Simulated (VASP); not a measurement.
Computed with LDA (Ceperley-Alder, Perdew-Zunger), VASP's LDA PAW potentials (set 64) (plane waves; VASP).

The input files of a VASP run:

### POSCAR
```
TiS2
1.0
  1.6559914530  -2.8682616743   0.0000000000
  1.6559914530   2.8682616743   0.0000000000
  0.0000000000   0.0000000000   5.4323055131
Ti S
1 2
Cartesian
  0.0000000000   0.0000000000   5.4323055131
  1.6559914530   0.9560891369   1.4236320315
  1.6559914530  -0.9560891369   4.0086734816
```

KPOINTS:
```
Automatic mesh
0
Gamma
10 10 5
0 0 0
```

INCAR:
```
PREC=Accurate
ENCUT=400
LREAL=F   # projection in real space or not
NELM=100   # most electronic steps
EDIFF=1E-8   # SCF stop (eV)
LASPH=T
ISIF=2   # forces and stress, cell fixed
IBRION=1   # quasi-Newton
LWAVE=F
ALGO=Normal
SIGMA=0.1
SYSTEM=TiS2
LMAXMIX=4
NSW=30   # most ionic steps
ISMEAR=1
EDIFFG=-0.001
LCHARG=F
```

POTCAR, in this order: Ti_sv S (LDA.64 set). Program: vasp_std.

The run wrote:

**OSZICAR**
```
       N       E                     dE             d eps       ncg     rms          rms(c)
DAV:   1     0.177643072763E+03    0.17764E+03   -0.10448E+04  1864   0.128E+03
DAV:   2    -0.888300489371E+01   -0.18653E+03   -0.18440E+03  2128   0.348E+02
DAV:   3    -0.249095015479E+02   -0.16026E+02   -0.15443E+02  2840   0.949E+01
DAV:   4    -0.253314719894E+02   -0.42197E+00   -0.42186E+00  2424   0.158E+01
DAV:   5    -0.253457377036E+02   -0.14266E-01   -0.14265E-01  2960   0.253E+00    0.156E+01
DAV:   6    -0.231556318679E+02    0.21901E+01   -0.38993E+01  2480   0.515E+01    0.110E+01
DAV:   7    -0.222751918506E+02    0.88044E+00   -0.19865E+01  2632   0.325E+01    0.602E+00
DAV:   8    -0.220787641754E+02    0.19643E+00   -0.32954E+00  2336   0.146E+01    0.248E+00
DAV:   9    -0.220279498264E+02    0.50814E-01   -0.40496E-01  2416   0.539E+00    0.529E-01
DAV:  10    -0.220278424931E+02    0.10733E-03   -0.15157E-02  2176   0.112E+00    0.306E-01
DAV:  11    -0.220289875393E+02   -0.11450E-02   -0.11403E-02  2880   0.748E-01    0.273E-01
DAV:  12    -0.220278756623E+02    0.11119E-02   -0.58991E-03  2704   0.547E-01    0.687E-02
DAV:  13    -0.220278757796E+02   -0.11726E-06   -0.10204E-04  2128   0.784E-02    0.272E-02
DAV:  14    -0.220278648358E+02    0.10944E-04   -0.62836E-05  2848   0.591E-02    0.854E-03
DAV:  15    -0.220278646632E+02    0.17260E-06   -0.20029E-06  2064   0.113E-02    0.339E-03
DAV:  16    -0.220278646237E+02    0.39517E-07   -0.30018E-07  2856   0.407E-03    0.109E-03
DAV:  17    -0.220278646238E+02   -0.13824E-09   -0.84436E-08  2136   0.178E-03
   1 F= -.22027865E+02 E0= -.22027983E+02  d E =-.220279E+02
       N       E                     dE             d eps       ncg     rms          rms(c)
DAV:   1    -0.220278724400E+02   -0.78164E-05   -0.90469E-04  1872   0.145E-01    0.162E-02
DAV:   2    -0.220278757588E+02   -0.33188E-05   -0.44220E-05  2192   0.481E-02    0.108E-02
DAV:   3    -0.220278754410E+02    0.31781E-06   -0.45018E-06  2792   0.176E-02    0.560E-03
DAV:   4    -0.220278753507E+02    0.90291E-07   -0.78627E-07  2432   0.618E-03    0.488E-03
DAV:   5    -0.220278753227E+02    0.27993E-07   -0.33872E-07  2112   0.428E-03    0.101E-03
DAV:   6    -0.220278753204E+02    0.22978E-08   -0.63955E-08  2024   0.175E-03
   2 F= -.22027875E+02 E0= -.22027991E+02  d E =-.106966E-04
       N       E                     dE             d eps       ncg     rms          rms(c)
DAV:   1    -0.220278759170E+02   -0.59423E-06   -0.18243E-04  1864   0.650E-02    0.773E-03
DAV:   2    -0.220278765823E+02   -0.66531E-06   -0.88085E-06  2208   0.213E-02    0.463E-03
DAV:   3    -0.220278765270E+02    0.55307E-07   -0.90732E-07  2800   0.789E-03    0.236E-03
DAV:   4    -0.220278765067E+02    0.20253E-07   -0.18526E-07  2304   0.301E-03    0.204E-03
DAV:   5    -0.220278765019E+02    0.47949E-08   -0.64089E-08  2032   0.189E-03
   3 F= -.22027877E+02 E0= -.22027992E+02  d E =-.118148E-05
```

### OUTCAR
```
------------------------ aborting loop because EDIFF is reached ----------------------------------------
  FORCE on cell =-STRESS in cart. coord.  units (eV):
  Direction    XX          YY          ZZ          XY          YZ          ZX
  --------------------------------------------------------------------------------------
  Total       -0.0551600     -0.0551600     -0.0420206      0.0000000      0.0000000      0.0000000
  in kB       -1.7125508     -1.7125512     -1.3046143      0.0000000      0.0000000      0.0000000
  external PRESSURE =      -1.5765721 kB  Pullay stress =       0.0000000 kB
  volume of cell :       51.60
      direct lattice vectors                 reciprocal lattice vectors
     1.655991453 -2.868261674  0.000000000     0.301933926 -0.174321612  0.000000000
     1.655991453  2.868261674  0.000000000     0.301933926  0.174321612  0.000000000
     0.000000000  0.000000000  5.432305513     0.000000000  0.000000000  0.184083903
  FREE ENERGIE OF THE ION-ELECTRON SYSTEM (eV)
  ---------------------------------------------------
  free  energy   TOTEN  =       -22.0278765019 eV

  energy  without entropy=      -22.0282219046  energy(sigma->0) =      -22.02799164

 reached required accuracy - stopping structural energy minimisation
```
(Selected blocks of OUTCAR.)

### CONTCAR
```
TiS2
   1.00000000000000
     1.6559914529999999   -2.8682616742999998    0.0000000000000000
     1.6559914529999999    2.8682616742999998    0.0000000000000000
     0.0000000000000000    0.0000000000000000    5.4323055131000002
  Ti              S
     1     2
Direct
    -0.0000000000000000    0.0000000000000000   -0.0000000000000000
     0.3333330000000032    0.6666669999999968    0.2622350989060058
     0.6666669999999968    0.3333330000000032    0.7377649010939941
```

The compound is TiS2 in the 1T layered structure. This run relaxes the ions in a fixed cell. Symmetry was kept, so distortions that lower it aren't found. The start is the result of an earlier pass.
